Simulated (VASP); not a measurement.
# SiCl₄: dipole of a molecule

SiCl₄, molecule in box, 5 atoms in the cell. PBE; PAW potentials Cl, Si (PBE set).

Vacuum between images (Å): 15; Starting geometry: molecule relaxed first with the same functional.

## Input

INCAR:
```
SYSTEM = SiCl4
  PREC = Accurate
  ENCUT = 470
  EDIFF = 1E-6
  ISMEAR = 0
  SIGMA = 0.01
  LREAL = .FALSE.
  LASPH = .TRUE.
  ALGO = Normal
  NELM = 120
  LWAVE = .FALSE.
  LCHARG = .FALSE.
  GGA = PE
  ISYM = 0
  IDIPOL = 4
  DIPOL = 0.5 0.5 0.5
  LDIPOL = .TRUE.
  LVHAR = .TRUE.
```

KPOINTS:
```
Automatic mesh
0
Gamma
  1 1 1
  0 0 0
```

POSCAR:
```
SiCl4
1.0
   18.2600000000      0.0000000000      0.0000000000
    0.0000000000     18.2600000000      0.0000000000
    0.0000000000      0.0000000000     18.2600000000
Cl Si
4 1
Direct
    0.4347024968      0.4757222677      0.5892795045
    0.5790536439      0.4151645057      0.4964169584
    0.4209463561      0.4432266178      0.4107204955
    0.5186167922      0.5848354943      0.4701926375
    0.4883331866      0.4797414807      0.4916520919
```

Commands:
```
cat potpaw_PBE.64/Cl/POTCAR potpaw_PBE.64/Si/POTCAR > POTCAR
mpirun -np 4 vasp_gam > vasp.out
```

## Result

- Dipole moment (D): 0.00
- HOMO under the vacuum level (eV): 8.15
- HOMO-LUMO gap (eV): 6.18

VASP 6.6.1 took 283 s on 4 cores (AMD EPYC 7R13 (Zen 3)), a shared host.
